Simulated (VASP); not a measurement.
VASP runs on Pd2SrAs2 (space group I4/mmm) share one base input (LDA (Ceperley-Alder, Perdew-Zunger), plane waves, VASP's LDA PAW potentials (set 64)) and change the settings named in each case.

### INCAR
```
SYSTEM  =  Sr(AsPd)2
PREC  =  Accurate; ENCUT  =  300; LREAL  =  .FALSE.
LASPH  =  .TRUE.
EDIFF  =  1E-6; NELM  =  100; ALGO  =  Normal
LMAXMIX  =  4
ISMEAR  =  -1; SIGMA  =  0.05
ISIF  =  2
LWAVE  =  .FALSE.; LCHARG  =  .FALSE.
```

File KPOINTS:
```
Automatic mesh
0
Gamma
7 7 7
0 0 0
```

File POSCAR:
```
Sr(AsPd)2
5.109710
 -0.4266187318   0.4266187318   1.0000000000
  0.4266187318  -0.4266187318   1.0000000000
  0.4266187318   0.4266187318  -1.0000000000
Sr As Pd
1 2 2
Cart
  0.0000000000   0.0000000000   0.0000000000
 -0.0000000000   0.0000000000   1.2475800000
  0.0000000000  -0.0000000000   0.7524200000
 -0.0000000000   0.4266187318   0.5000000000
  0.4266187318   0.0000000000   0.5000000000
```

POTCAR, in this order: Sr_sv As Pd (LDA.64 set). Program: vasp_std.

```
change                                                                                                                                                  E(σ→0) (eV/atom)  pressure (GPa)    −TS (eV)
------------------------------------------------------------------------------------------------------------------------------------------------------  ----------------  --------------  ----------
base run                                                                                                                                                         -5.9565           -3.07     -0.0122
GGA = PS, POTCAR Sr_sv As Pd (PBE.64 set)                                                                                                                        -5.5981           -0.22     -0.0120
GGA_COMPAT = .FALSE., LNONCOLLINEAR = .TRUE., LSORBIT = .TRUE., MAGMOM = 0.0 0.0 0.0 0.0 0.0 0.0 0.0 0.0 0.0 0.0 0.0 0.0 0.0 0.0 0.0, program vasp_ncl        (withheld)      (withheld)  (withheld)
KPOINTS 1×1×1 Γ-centred mesh                                                                                                                                     -4.8561            3.23     -0.1844
```

What belongs in the gaps?

- GGA_COMPAT = .FALSE., LNONCOLLINEAR = .TRUE., LSORBIT = .TRUE., MAGMOM = 0.0 0.0 0.0 0.0 0.0 0.0 0.0 0.0 0.0 0.0 0.0 0.0 0.0 0.0 0.0, program vasp_ncl, E(σ→0) (eV/atom): -5.9940
- GGA_COMPAT = .FALSE., LNONCOLLINEAR = .TRUE., LSORBIT = .TRUE., MAGMOM = 0.0 0.0 0.0 0.0 0.0 0.0 0.0 0.0 0.0 0.0 0.0 0.0 0.0 0.0 0.0, program vasp_ncl, pressure (GPa): -3.05
- GGA_COMPAT = .FALSE., LNONCOLLINEAR = .TRUE., LSORBIT = .TRUE., MAGMOM = 0.0 0.0 0.0 0.0 0.0 0.0 0.0 0.0 0.0 0.0 0.0 0.0 0.0 0.0 0.0, program vasp_ncl, −TS (eV): -0.0122

Energies of different potentials or functionals have different zeros.

The structure comes from a computed database's Pd2SrAs2 entry; how it stands against other phases isn't given here. The cell was not relaxed at this level, its lattice was scaled by up to 2.5 %.
